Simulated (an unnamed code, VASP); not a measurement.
# SnGe: VASP beside the unnamed code

Aim: how closely do two programs agree when they are given the same cell, functional and k mesh? The cell is taken from a series of runs on this material, whose earlier steps may have relaxed, scaled, displaced or heated it; both programs get it as it stands.

Method: plane waves, with VASP 6.6.1 beside it; PBEsol, in the unnamed code.

## Step 1: The starting structure

The cell holds 2 atoms: 1 Ge and 1 Sn. Cell: a = 4.300 Å, b = 4.397 Å, c = 25.300 Å, α = 90.0°, β = 90.0°, γ = 119.3°. Vacuum lies along c.

## Step 2: unnamed code: zone-centre phonons, PBEsol, pair 1

The unnamed code runs on its PAW soft_1 files.

Second derivatives magnify differences that forces hide, and they need a tight electronic threshold.

Input file input.yaml:

```yaml
crystal:
  lattice:
    - [4.2995433708, 0.0, 0.0]
    - [-2.1497716854, 3.8352191972, 0.0]
    - [0.0, 0.0, 25.3]
  atoms:
    - { symbol: Ge, position: [0.3347541834, 0.6695083668, 0.4095468083] }
    - { symbol: Sn, position: [0.6652458166, 0.3304916332, 0.3809670257] }
  periodic: [true, true, false]
kpoints:
  mp_grid: { grid: [9, 9, 1] }
hamiltonian:
  xc: pbesol
  pseudopotentials: { kind: paw, paw: { folder: soft_1 }, xc_functional: pbe }
scf:
  occupations: { method: gaussian, width: 0.01 }
output:
  eigenvalues: true
phonons:
  method: dfpt
```

On the command line:

```sh
$ dft run input.yaml --threads 4 --pin off --max-ram 16384MiB --backend cpu --events-out ev --progress --plain --runs-dir out
```

Numbers of over 12 decimals in the logs are rounded to 6 here.

Output:

```text
zone centre: on kpoints.mp_grid the ground state, and the responses unless they are solved on pairs of k-points, stand on 25 of the mesh's 81 k-points, reduced under 2 symmetry operations, with k and −k counted as one. Each operation leaves every solved displacement unchanged or reverses it
Engine: dft, aarch64-unknown-linux-gnu
Pseudopotentials: kind: paw
Pseudopotential: Ge, paw, valence charge 14, recommended cutoff 420 eV (normal), soft_1/Ge.paw
Pseudopotential: Sn, paw, valence charge 14, recommended cutoff 420 eV (normal), soft_1/Sn.paw
Functional definition: PBEsol
  exchange = pbesol_x
  correlation = pbesol_c
Crystal: 2 atoms, lattice volume = 417.189 Å³
Basis set: ecut = 420 eV, 8195 PW (Γ), exchange–correlation on 60×60×360 points (8 copies of the dense FFT grid, shifted against one another)
Bands: 18, of which v1, the nominal top of the filled ones, is band 14 counted from 1 (13 counted from 0)
Symmetry: 2 space group operations
k-points: 25 of 81 (time reversal used)
Non-local potential: Ge, projectors of the file, l = 0: 2, l = 1: 2, l = 2: 3, l = 3: 1
Non-local potential: Sn, projectors of the file, l = 0: 2, l = 1: 2, l = 2: 2, l = 3: 1
PAW form: soft (Blöchl's): semilocal exchange-correlation on the pseudo side does not see the compensation charge
PAW frozen core: Ge, regenerated for the run's functional, and the local potential with it (the file was generated under x = pbe(κ = 0.804, μ = 0.219515), c = pbe(β = 0.066725))
PAW frozen core: Sn, regenerated for the run's functional, and the local potential with it (the file was generated under x = pbe(κ = 0.804, μ = 0.219515), c = pbe(β = 0.066725))
PAW one-centre angular grid: Ge, 590 points (default); XC on 64 Gauss nodes
PAW one-centre angular grid: Sn, 590 points (default); XC on 64 Gauss nodes
Initial density: superposition of atomic densities (neutral atoms: chi_scale 0, normalization atom)
Initial wavefunctions: pseudopotential atomic-orbital guess
Functional: x = pbesol(κ = 0.804, μ = 0.123457), c = pbesol(β = 0.046)
iter 1 solved again at ethr=2.48e-3 eV; its pass at ethr=3.10e-3 eV (dr2=6.94e-1 eV) is discarded
SCF iter   1: F=—  HF=-10202.348604 eV  |F-HF|=—  |Δ(HF+E_count)|=         —  Δρ=9.85e-3  dr2=7.06e-1  ethr=2.48e-3  ⟨swp⟩=1.0  Hψ=4020  notcnv=0
preconditioner: auto → Resta (q_TF=auto, 1.739 Å⁻¹)  ε∞=1.4  [insulator: Δε(μ)=0.086 eV  Ē_g=7.985 eV  σ=0.010 eV  W_gap=1.00  n_scr=36 (ndim 8)  ℏωp=5.1 eV  f_vac=0.782  D(μ)=0.00/eV (n_scr^D=0)  ε∞_Penn≈1.4  vacuum switching on, ρ_ref=4.6e-3 e/Å³]
SCF iter   2: F=—  HF=-10202.210850 eV  |F-HF|=—  |Δ(HF+E_count)|=   1.38e-1  Δρ=5.11e-3  dr2=2.93e-1  ethr=2.48e-3  ⟨swp⟩=4.8  Hψ=1038  notcnv=0
SCF iter   3: F=—  HF=-10202.190969 eV  |F-HF|=—  |Δ(HF+E_count)|=   1.99e-2  Δρ=3.26e-3  dr2=2.05e-1  ethr=1.05e-3  ⟨swp⟩=4.6  Hψ=1135  notcnv=0
SCF iter   4: F=—  HF=-10202.158489 eV  |F-HF|=—  |Δ(HF+E_count)|=   3.25e-2  Δρ=8.67e-4  dr2=1.95e-3  ethr=7.33e-4  ⟨swp⟩=3.8  Hψ=956  notcnv=0
SCF iter   5: F=—  HF=-10202.158768 eV  |F-HF|=—  |Δ(HF+E_count)|=   2.79e-4  Δρ=2.60e-4  dr2=2.23e-4  ethr=6.95e-6  ⟨swp⟩=4.2  Hψ=1145  notcnv=0
SCF iter   6: F=—  HF=-10202.158832 eV  |F-HF|=—  |Δ(HF+E_count)|=   6.35e-5  Δρ=7.63e-5  dr2=2.11e-5  ethr=7.95e-7  ⟨swp⟩=3.4  Hψ=1066  notcnv=0
SCF iter   7: F=—  HF=-10202.158845 eV  |F-HF|=—  |Δ(HF+E_count)|=   1.36e-5  Δρ=1.16e-5  dr2=6.65e-7  ethr=7.54e-8  ⟨swp⟩=3.1  Hψ=905  notcnv=0
SCF iter   8: F=—  HF=-10202.158875 eV  |F-HF|=—  |Δ(HF+E_count)|=   2.97e-5  Δρ=3.75e-6  dr2=7.66e-8  ethr=2.38e-9  ⟨swp⟩=2.8  Hψ=866  notcnv=0
SCF iter   9: F=—  HF=-10202.158875 eV  |F-HF|=—  |Δ(HF+E_count)|=   1.18e-7  Δρ=1.52e-6  dr2=9.42e-9  ethr=2.74e-10  ⟨swp⟩=3.0  Hψ=889  notcnv=0
SCF iter  10: F=—  HF=-10202.158875 eV  |F-HF|=—  |Δ(HF+E_count)|=   4.44e-9  Δρ=2.49e-7  dr2=1.86e-10  ethr=3.37e-11  ⟨swp⟩=3.3  Hψ=1002  notcnv=0
SCF iter  11: F=—  HF=-10202.158875 eV  |F-HF|=—  |Δ(HF+E_count)|=  3.58e-10  Δρ=4.54e-8  dr2=1.71e-11  ethr=1.00e-12  ⟨swp⟩=3.2  Hψ=924  notcnv=0
SCF iter  12: F=—  HF=-10202.158875 eV  |F-HF|=—  |Δ(HF+E_count)|=  1.46e-11  Δρ=2.47e-8  dr2=1.71e-11  ethr=1.00e-12  ⟨swp⟩=10.9  Hψ=2862  notcnv=0
SCF iter  13: F=-10202.158875 eV  HF=-10202.158875 eV  |F-HF|=1.46e-11  |Δ(HF+E_count)|=  1.82e-11  Δρ=6.49e-9  dr2=2.82e-13  ethr=1.00e-12  ⟨swp⟩=6.3  Hψ=2186  notcnv=0
SCF 1 converged in 13 iterations: F = -10202.158875 eV  dr2 = 2.82e-13
  greatest PAW one-centre occupation: 0.998 electrons in one spin orbital (limit 2), on the Ge atom at site 0 (counted from 0), in its partial waves of l = 2
DFPT response loops at Γ: preconditioner auto → none (the input reference at scf.mixing.eps_inf says where Resta's filter doesn't serve); β = 0.50; Broyden in place of MSR1
SCF converged after 13 iterations
Free energy (F): -10202.158875 eV
Harris-Foulkes:  -10202.158875 eV  (|F-HF|=1.46e-11)
Internal energy: -10202.158875 eV  (E = F + TS)
E sigma→0 (E₀):  -10202.158875 eV
Fermi energy:    -4.431005 eV
--- Per-component energies (eV) ---
  E_band       = -615.670921
  E_kinetic    = 258.705296
  E_local      = -27615.914812  (includes V_loc(G=0)·N_el)
  E_nonlocal   = 364.027212
  E_hartree    = 13565.596889
  E_xc         = -194.048635
  E_vxc        = -143.067437  (∫ρ·V_xc dr)
  E_paw        = -6265.671821  (= ΣΔE_a)
  E_vpaw       = -610.615264  (= ΣTr[D̂ρ^β])
  E_aug_tail   = 0.000307  (compensation charges beyond the density's cutoff)
  E_ewald      = 9683.943910
  E_core_change = 1.202777  (= ΣΔE_core)
  E_smearing   = -0.000000  (= −TS)
  E_closure    = -0.000000  (closes the sum)
  Σ components = -10202.158875   (vs F -10202.158875, Δ=0.00e0)
--- Band table (eV; the first three rows and the last of 25) ---
  k-point 0: bands = [... 10 lower, -14.7224, -7.7088, -4.9601, -4.7338, -4.3460, -2.1132 (-2.1132°), -0.9398, -0.8475]
  k-point 1: bands = [... 10 lower, -14.6095, -7.9157, -5.9633, -4.9586, -3.1905, -2.0910, -1.0679, -0.4344]
  k-point 2: bands = [... 10 lower, -14.2775, -8.8269, -6.2999, -5.4090, -2.7279, -2.2096, -0.5333, 0.2617]
  k-point 24: bands = [... 10 lower, -13.3689, -10.4182, -6.9978, -5.5738, -3.1683, -1.1227, -0.4615, 0.4696]
  ° read free of the cell's end (the report's vacuum.weakly_bound_levels)
--- Phonons (Γ-DFPT): 6 representative perturbations + reference, on 25 of 81 k-points (Σ response iterations 24) ---
  k mesh reduced under 2 symmetry operations, with k and −k counted as one. Each operation leaves every solved displacement unchanged or reverses it
  ASR residual: 4.665e-5 → 0.000e0 eV/Å²; symmetrization residual: 7.332e-6 eV/Å²
  ASR residual per site (eV/Å²): 2.74e-5 4.67e-5
  Γ frequencies (cm⁻¹): 0.00 0.00 0.00 139.92 223.20 225.98
  non-analytic LO–TO correction: not included (Born effective charges unavailable; polar crystals: no LO–TO splitting at Γ)
```

Run time: 41 s. Hardware: 4 threads of Arm Neoverse V1, shared host; peak memory 1.2 GiB.

[end of part 1 of 3]

[Lines on the potential files, build, host, timing and source positions are cut from VASP's logs without a mark.]

[Logs are printed without paths, hosts, clocks, repeated set-up lines and the standing remarks that a program may print on its own settings, such as how far it seeks lower states.]

[Hosts, paths, dates, database ids (printed as entryN), source tags and the programs' standing remarks are cut or masked in the printed files.]

[VASP runs that did not converge can be left out without a line of their own.]
